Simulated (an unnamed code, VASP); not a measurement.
# GaSbCl2 (honeycomb GaSb sheet capped with Cl on both sides): VASP beside the unnamed code

One calculation is typed for both programs; each brings its own data sets. How far apart do they land? Of the first pair: The structure shown is the start of the unnamed-code relaxation below; VASP solves that cell, so the two are compared at the walk's first step.

Calculated with the unnamed code; plane waves, with VASP 6.6.1 beside it; PBE.

**1. The structure**

The cell holds 4 atoms: 1 Ga, 1 Sb and 2 Cl. Its edges and angles: a = 4.546 Å, b = 4.546 Å, c = 18.250 Å, α = 90.0°, β = 90.0°, γ = 120.0°. As first built, before any earlier steps moved the atoms or strained the cell (in the runner's words): own sheet built from covalent radii; start for a relaxation. Vacuum lies along c.

**2. The unnamed code: relaxation, PBE**

The unnamed code runs on its default PAW (the set named soft_2) files.

The two programs are compared at the cell with which this relaxation starts, whose forces are those of its first step.

Contents of input.yaml:

```yaml
crystal:
  lattice:
    - [4.5462682442, -2.841e-07, 0.0]
    - [-2.2731338761, 3.937183934, 0.0]
    - [0.0, 0.0, 18.25]
  atoms:
    - { symbol: Ga, position: [0.3333333333, 0.6666666667, 0.5221510594] }
    - { symbol: Sb, position: [0.6666666667, 0.3333333333, 0.4828313245] }
    - { symbol: Cl, position: [0.3333333333, 0.6666666667, 0.641683722] }
    - { symbol: Cl, position: [0.6666666667, 0.3333333333, 0.353333894] }
kpoints:
  mp_grid: { grid: [6, 6, 1] }
scf:
  occupations: { method: fermi_dirac, width: 0.05 }
  max_iter: 100
hamiltonian:
  xc: pbe
relax:
  adjacent_minimum: "off"
  f_tol: 0.01
  max_steps: 60
  cell: { fix: [c, alpha, beta] }
```

Started as:

```console
$ dft run input.yaml --threads 4 --pin off --max-ram 10240MiB --backend cpu --events-out ev --progress --plain --runs-dir out
```

Numbers of over 12 decimals in the logs are rounded to 6 here.

The program printed:

```text
Engine: dft, aarch64-unknown-linux-gnu
Pseudopotentials: kind: paw
Pseudopotential: Ga, paw, valence charge 13, recommended cutoff 420 eV (normal), Ga.paw
Pseudopotential: Sb, paw, valence charge 15, recommended cutoff 420 eV (normal), Sb.paw
Pseudopotential: Cl, paw, valence charge 7, recommended cutoff 420 eV (normal), Cl.paw
Functional definition: PBE
  parameter kappa = 0.804
  parameter beta = 0.066725
  exchange = pbe_x(kappa = kappa, mu = beta*pi^2/3)
  correlation = pbe_c(beta = beta)
Crystal: 4 atoms, lattice volume = 326.666 Å³
Basis set: ecut = 420 eV, 6403 PW (Γ), exchange–correlation on 64×64×250 points (8 copies of the dense FFT grid, shifted against one another)
Bands: 26, of which v1, the nominal top of the filled ones, is band 21 counted from 1 (20 counted from 0)
Symmetry: 6 space group operations
Space group: P3m1 (ITA 156), of the structure as read, at distance tolerance 6.9e-5 Å
k-points: 7 of 36 (time reversal used)
Non-local potential: Ga, projectors of the file, l = 0: 2, l = 1: 2, l = 2: 3, l = 3: 1
Non-local potential: Sb, projectors of the file, l = 0: 2, l = 1: 2, l = 2: 2, l = 3: 2
Non-local potential: Cl, projectors of the file, l = 0: 2, l = 1: 2, l = 2: 2
PAW form: soft (Blöchl's): semilocal exchange-correlation on the pseudo side does not see the compensation charge
PAW one-centre angular grid: Ga, 590 points (default); XC on 64 Gauss nodes
PAW one-centre angular grid: Sb, 590 points (default); XC on 64 Gauss nodes
PAW one-centre angular grid: Cl, 110 points (default); XC on 64 Gauss nodes
Initial density: superposition of atomic densities (neutral atoms: chi_scale 0, normalization atom), corrected by the library's trained network
Initial wavefunctions: pseudopotential atomic-orbital guess
Functional: x = pbe(κ = 0.804, μ = 0.219515), c = pbe(β = 0.066725)
SCF iter   1: F=—  HF=-12428.917395 eV  |F-HF|=—  |Δ(HF+E_count)|=         —  Δρ=1.70e-3  dr2=3.38e-2  ethr=1.77e-3  ⟨swp⟩=8.0  Hψ=1027  notcnv=0
preconditioner: auto → Resta (q_TF=auto, 1.938 Å⁻¹)  ε∞=1.9  [insulator: Δε(μ)=0.281 eV  Ē_g=12.484 eV  σ=0.050 eV  W_gap=0.88  n_scr=52 (ndim 8)  ℏωp=11.6 eV  f_vac=0.598  D(μ)=0.17/eV (n_scr^D=0)  ε∞_Penn≈1.9  vacuum switching on, ρ_ref=1.1e-2 e/Å³]
SCF iter   2: F=—  HF=-12428.911067 eV  |F-HF|=—  |Δ(HF+E_count)|=   6.33e-3  Δρ=8.68e-4  dr2=3.55e-3  ethr=8.04e-5  ⟨swp⟩=2.9  Hψ=332  notcnv=0  defer=6
SCF iter   3: F=—  HF=-12428.910654 eV  |F-HF|=—  |Δ(HF+E_count)|=   4.13e-4  Δρ=3.55e-4  dr2=5.73e-4  ethr=8.46e-6  ⟨swp⟩=2.0  Hψ=230  notcnv=0  defer=6
SCF iter   4: F=—  HF=-12428.910795 eV  |F-HF|=—  |Δ(HF+E_count)|=   1.41e-4  Δρ=1.76e-4  dr2=2.04e-4  ethr=1.36e-6  ⟨swp⟩=2.1  Hψ=261  notcnv=0  defer=6
SCF iter   5: F=—  HF=-12428.910823 eV  |F-HF|=—  |Δ(HF+E_count)|=   2.75e-5  Δρ=5.60e-5  dr2=9.27e-6  ethr=4.87e-7  ⟨swp⟩=2.0  Hψ=225  notcnv=0  defer=6
SCF iter   6: F=—  HF=-12428.910867 eV  |F-HF|=—  |Δ(HF+E_count)|=   4.40e-5  Δρ=2.01e-5  dr2=2.17e-6  ethr=2.21e-8  ⟨swp⟩=2.0  Hψ=325  notcnv=0  defer=6
SCF iter   7: F=—  HF=-12428.910868 eV  |F-HF|=—  |Δ(HF+E_count)|=   8.08e-7  Δρ=6.81e-6  dr2=1.67e-7  ethr=5.17e-9  ⟨swp⟩=2.1  Hψ=241  notcnv=0  defer=6
SCF iter   8: F=-12428.910868 eV  HF=-12428.910868 eV  |F-HF|=9.30e-9  |Δ(HF+E_count)|=   1.25e-7  Δρ=2.75e-6  dr2=2.01e-8  ethr=2.38e-10  ⟨swp⟩=5.0  Hψ=710  notcnv=0
SCF 1 converged in 8 iterations: F = -12428.910868 eV  dr2 = 2.01e-8
  greatest PAW one-centre occupation: 0.996 electrons in one spin orbital (limit 2), on the Sb atom at site 1 (counted from 0), in its partial waves of l = 2
relax step   1: F+E_penalty+E_count = -12428.91086763 eV  Δ(F+E_penalty+E_count) = +0.000e0 eV  max|allowed force component| = 1.977e-2 eV/Å  Δτ_max = 0.0000 Å  P = -0.021 GPa  Ω = 326.666 Å³  fix = [c, alpha, beta]  reactions: c +0.004 GPa  (8 SCF iters, dr2 threshold 1.00e-7 eV, accepted)
[...]
relax step   2: F+E_penalty+E_count = -12428.91086149 eV  Δ(F+E_penalty+E_count) = +6.145e-6 eV  max|allowed force component| = 3.076e-2 eV/Å  Δτ_max = 0.0087 Å  P = -0.035 GPa  Ω = 325.707 Å³  energy of the carried Pulay correction = +4.547e-5 eV  fix = [c, alpha, beta]  (7 SCF iters, dr2 threshold 2.44e-8 eV, rejected (line search))
[...]
relax step   3: F+E_penalty+E_count = -12428.91104785 eV  Δ(F+E_penalty+E_count) = -1.802e-4 eV  max|allowed force component| = 7.062e-3 eV/Å  Δτ_max = 0.0031 Å  P = -0.011 GPa  Ω = 325.975 Å³  energy of the carried Pulay correction = +3.275e-5 eV  fix = [c, alpha, beta]  reactions: c +0.005 GPa  (9 SCF iters, accepted)
[...]
relax step   4: F+E_penalty+E_count = -12428.91102176 eV  Δ(F+E_penalty+E_count) = +2.609e-5 eV  max|allowed force component| = 7.074e-3 eV/Å  Δτ_max = 0.0000 Å  P = -0.011 GPa  Ω = 325.975 Å³  fix = [c, alpha, beta]  reactions: c +0.006 GPa  stress off target by 1.96e-2 GPa on what of the cell is left free  SCF on the basis re-selected at this cell (its energy is not comparable with the rows above)  (5 SCF iters)
basis re-selected at this cell: Δ(F+E_penalty+E_count) = +2.609e-5 eV, ΔP = -0.000 GPa vs the last step (what re-selecting the basis moved, of the pressure what is left beyond the Pulay correction that the steps carried, after the strain that the cell walked since its last selection, with what the two solves' SCF thresholds leave and, on support functions, any second-order correction that the steps lacked; it is no m [...]
SCF converged after 5 iterations
Free energy (F): -12428.911022 eV
Harris-Foulkes:  -12428.911022 eV  (|F-HF|=1.64e-11)
Internal energy: -12428.909546 eV  (E = F + TS)
E sigma→0 (E₀):  -12428.910284 eV
Entropy (-TS):   -0.001476 eV (-0.369 meV/atom)
Fermi energy:    -2.528358 eV
--- Per-component energies (eV) ---
  E_band       = -667.390103
  E_kinetic    = 641.518983
  E_local      = -18171.850112  (includes V_loc(G=0)·N_el)
  E_nonlocal   = 845.276311
  E_hartree    = 8657.112039
  E_xc         = -419.238134
  E_vxc        = -394.735492  (∫ρ·V_xc dr)
  E_paw        = -7884.067538  (= ΣΔE_a)
  E_vpaw       = -901.824036  (= ΣTr[D̂ρ^β])
  E_aug_tail   = 0.000063  (compensation charges beyond the density's cutoff)
  E_ewald      = 3902.338842
  E_smearing   = -0.001476  (= −TS)
  E_closure    = -0.000000  (closes the sum)
  Σ components = -12428.911022   (vs F -12428.911022, Δ=0.00e0)
--- Forces (eV/Å), atoms counted from 1 ---
  atom   1  Ga    -0.00000000     0.00000000     0.00005350
  atom   2  Sb     0.00000000     0.00000000     0.00707391
  atom   3  Cl    -0.00000000     0.00000000    -0.00061232
  atom   4  Cl    -0.00000000     0.00000000    -0.00651533
  max |Σ_I F_I| component: 2.41e-7 eV/Å
--- Stress (GPa, compression-positive) ---
       -0.019553       0.000000       0.000000
        0.000000      -0.019553      -0.000000
        0.000000      -0.000000       0.005785
  P = ⅓ Tr σ = -0.0111 GPa (-0.111 kbar)
--- Relaxed structure (3 steps of the walk, 2 accepted, 1 SCFs on fresh bases) ---
  F+E_penalty+E_count = -12428.91102176 eV   max|allowed force component| = 7.074e-3 eV/Å   (the final SCF, on the basis selected at the relaxed cell)
  cell:  # Å, volume = 325.9745 Å³
    - [4.541456, -2.83777458945061e-7, 0]
    - [-2.270728, 3.933016, 0]
    - [0, 0, 18.25]
  atoms:
    - { symbol: Ga, position: [0.333333, 0.666667, 0.522282] }
    - { symbol: Sb, position: [0.666667, 0.333333, 0.482661] }
    - { symbol: Cl, position: [0.333333, 0.666667, 0.641819] }
    - { symbol: Cl, position: [0.666667, 0.333333, 0.353238] }
```

It took 4.8 s on 4 threads of Arm Neoverse V2, shared host; peak memory 0.59 GiB.

Reading the cycles: dr2 is the Hartree energy of the density residual (eV), the measure of convergence; HF is the Harris–Foulkes estimate of the energy, which meets the free energy F at convergence.

**3. VASP: single point, PBE, start cell, pair 1**

The same cell, functional, mesh and smearing now go to VASP, with its own data sets.

Lines of VASP's logs that name or quote its potential files are left out.

Contents of INCAR:

```
SYSTEM = GaSbCl2
PREC = Accurate
ENCUT = 400
EDIFF = 1E-06
NELM = 120
ISMEAR = -1
SIGMA = 0.05
LREAL = .FALSE.
ALGO = Normal
GGA = PE
NBANDS = 22
LORBIT = 11
LWAVE = .FALSE.
LCHARG = .FALSE.
ISIF = 2
LASPH = .TRUE.
GGA_COMPAT = .FALSE.
EFERMI = MIDGAP
```

Contents of POSCAR:

```
GaSbCl2
1.0
    4.5462680000      0.0000000000      0.0000000000
   -2.2731340000      3.9371840000      0.0000000000
    0.0000000000      0.0000000000     18.2500000000
Ga Sb Cl
1 1 2
Direct
    0.3333332910      0.6666665820      0.5221510685
    0.6666665820      0.3333331640      0.4828313425
    0.3333332910      0.6666665820      0.6416837260
    0.6666665820      0.3333331640      0.3533339178
```

Contents of KPOINTS:

```
Automatic mesh
0
Gamma
6 6 1
0 0 0
```

PAW data sets: Ga_d, Sb and Cl (PBE family, release 64).

Started as:

```console
$ mpirun -np 1 vasp_std
```

The program printed:

```text
[banner, memory and clock lines left out]
running    1 mpi-ranks, on    1 nodes
 distrk:  each k-point on    1 cores,    1 groups
 distr:  one band on    1 cores,    1 groups

 POSCAR found type information on POSCAR GaSbCl
 POSCAR found :  3 types and       4 ions
 LDA part: xc-table for (Slater+PW92), standard interpolation
 POSCAR, INCAR and KPOINTS ok, starting setup
 FFT: planning ... GRIDC
 FFT: planning ... GRID_SOFT
 FFT: planning ... GRID
 WAVECAR not read
 entering main loop
       N       E                     dE             d eps       ncg     rms          rms(c)
DAV:   1     0.213758990906E+03    0.21376E+03   -0.11042E+04   340   0.973E+02
DAV:   2     0.167156765592E+02   -0.19704E+03   -0.19026E+03   450   0.224E+02
DAV:   3    -0.124489199372E+02   -0.29165E+02   -0.28773E+02   356   0.910E+01
DAV:   4    -0.136659646090E+02   -0.12170E+01   -0.12139E+01   452   0.228E+01
DAV:   5    -0.136838596158E+02   -0.17895E-01   -0.17890E-01   380   0.248E+00    0.689E+00
DAV:   6    -0.131681206193E+02    0.51574E+00   -0.72504E-01   458   0.105E+01    0.485E+00
DAV:   7    -0.131204947721E+02    0.47626E-01   -0.46951E-01   442   0.788E+00    0.135E+00
DAV:   8    -0.131170014689E+02    0.34933E-02   -0.11581E-01   430   0.430E+00    0.567E-01
DAV:   9    -0.131182220320E+02   -0.12206E-02   -0.16208E-02   374   0.862E-01    0.311E-01
DAV:  10    -0.131186102592E+02   -0.38823E-03   -0.24925E-03   522   0.597E-01    0.154E-01
DAV:  11    -0.131194733882E+02   -0.86313E-03   -0.14979E-03   374   0.226E-01    0.535E-02
DAV:  12    -0.131196358331E+02   -0.16244E-03   -0.84482E-05   426   0.636E-02    0.377E-02
DAV:  13    -0.131199917931E+02   -0.35596E-03   -0.76814E-05   350   0.803E-02    0.161E-02
DAV:  14    -0.131202744589E+02   -0.28267E-03   -0.65703E-05   388   0.418E-02    0.182E-02
DAV:  15    -0.131204520235E+02   -0.17756E-03   -0.22070E-05   356   0.257E-02    0.132E-02
DAV:  16    -0.131205111783E+02   -0.59155E-04   -0.55808E-06   382   0.156E-02    0.572E-03
DAV:  17    -0.131206105670E+02   -0.99389E-04   -0.10738E-05   270   0.121E-02    0.608E-03
DAV:  18    -0.131206241266E+02   -0.13560E-04   -0.74117E-07   300   0.676E-03    0.468E-03
DAV:  19    -0.131206312778E+02   -0.71512E-05   -0.31061E-07   244   0.324E-03    0.182E-03
DAV:  20    -0.131206415038E+02   -0.10226E-04   -0.11077E-06   286   0.367E-03    0.877E-04
DAV:  21    -0.131206428180E+02   -0.13142E-05   -0.69173E-08   262   0.137E-03    0.264E-04
DAV:  22    -0.131206439571E+02   -0.11390E-05   -0.11374E-07   244   0.143E-03    0.434E-04
DAV:  23    -0.131206442651E+02   -0.30799E-06   -0.39798E-08   274   0.848E-04
   1 F= -.13120644E+02 E0= -.13119859E+02  d E =-.157097E-02
```

Hardware: 1 MPI rank of AMD EPYC 7R13 (Zen 3), shared host.

(Part 1 of 2 ends here.)

[Lines on the potential files, build, host, timing and source positions are cut from VASP's logs without a mark.]

[Logs are printed without paths, hosts, clocks, repeated set-up lines and the standing remarks that a program may print on its own settings, such as how far it seeks lower states.]

[Hosts, paths, dates, database ids (printed as entryN), source tags and the programs' standing remarks are cut or masked in the printed files.]

[VASP runs that did not converge can be left out without a line of their own.]
